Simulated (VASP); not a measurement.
Computed with LDA (Ceperley-Alder, Perdew-Zunger), VASP's LDA PAW potentials (set 64) (plane waves; VASP).

A VASP calculation is set up with these files.

POSCAR:
```
CoSi
1
    4.1670810151    -0.0000000000     0.0000000000
    0.0000000000     4.1670810151    -0.0000000000
    0.0000000000     0.0000000000     4.1670810151
Co Si
4 4
Direct
  0.8514850044   0.6485149956   0.3514850044
  0.3514850044   0.8514850044   0.6485149956
  0.1485149956   0.1485149956   0.1485149956
  0.6485149956   0.3514850044   0.8514850044
  0.1555219221   0.3444780779   0.6555219221
  0.6555219221   0.1555219221   0.3444780779
  0.8444780779   0.8444780779   0.8444780779
  0.3444780779   0.6555219221   0.1555219221
```

INCAR:
```
SYSTEM  =  CoSi
PREC  =  Accurate; ENCUT  =  500; LREAL  =  .FALSE.
LASPH  =  .TRUE.
EDIFF  =  1E-6; NELM  =  100; ALGO  =  Normal
LMAXMIX  =  4
ISMEAR  =  1; SIGMA  =  0.1
IBRION  =  2; NSW  =  40; ISIF  =  3
EDIFFG  =  -0.02; PSTRESS  =  450
LWAVE  =  .FALSE.; LCHARG  =  .FALSE.
```

### KPOINTS
```
Automatic mesh
0
Gamma
7 7 7
0 0 0
```

POTCAR, in this order: Co Si (LDA.64 set). Program: vasp_std.

**Question.** Estimate the energy per atom (σ→0) and band gap (on the k-mesh).

**Answer.** 
```
Property                                                     Value
------------------------  ----------------------------------------
energy per atom (σ→0)                               -7.672 eV/atom
band gap (on the k-mesh)  none (metal, semimetal or under 0.01 eV)
```

OSZICAR:
```
...
DAV:   9    -0.613834823219E+02    0.94617E-01   -0.33953E-01  2369   0.675E+00    0.128E+00
DAV:  10    -0.613783810809E+02    0.51012E-02   -0.23242E-02  2098   0.119E+00    0.545E-01
DAV:  11    -0.613759206996E+02    0.24604E-02   -0.72678E-03  2520   0.919E-01    0.893E-02
DAV:  12    -0.613759158281E+02    0.48714E-05   -0.49719E-04  2265   0.261E-01    0.349E-02
DAV:  13    -0.613759184393E+02   -0.26112E-05   -0.50497E-05  2304   0.420E-02    0.215E-02
DAV:  14    -0.613759145574E+02    0.38819E-05   -0.19466E-05  2385   0.470E-02    0.251E-03
DAV:  15    -0.613759146110E+02   -0.53644E-07   -0.58970E-07  1192   0.695E-03
   1 F= -.41052449E+02 E0= -.41052288E+02  d E =-.410524E+02
```

The compound is CoSi in the B20 structure. It was relaxed first under an external pressure of 45 GPa. F and E0 in the last line of OSZICAR include the pressure–volume term, while the energy per atom in the table leaves it out. The run is not spin-polarised, so no magnetic state was tried.
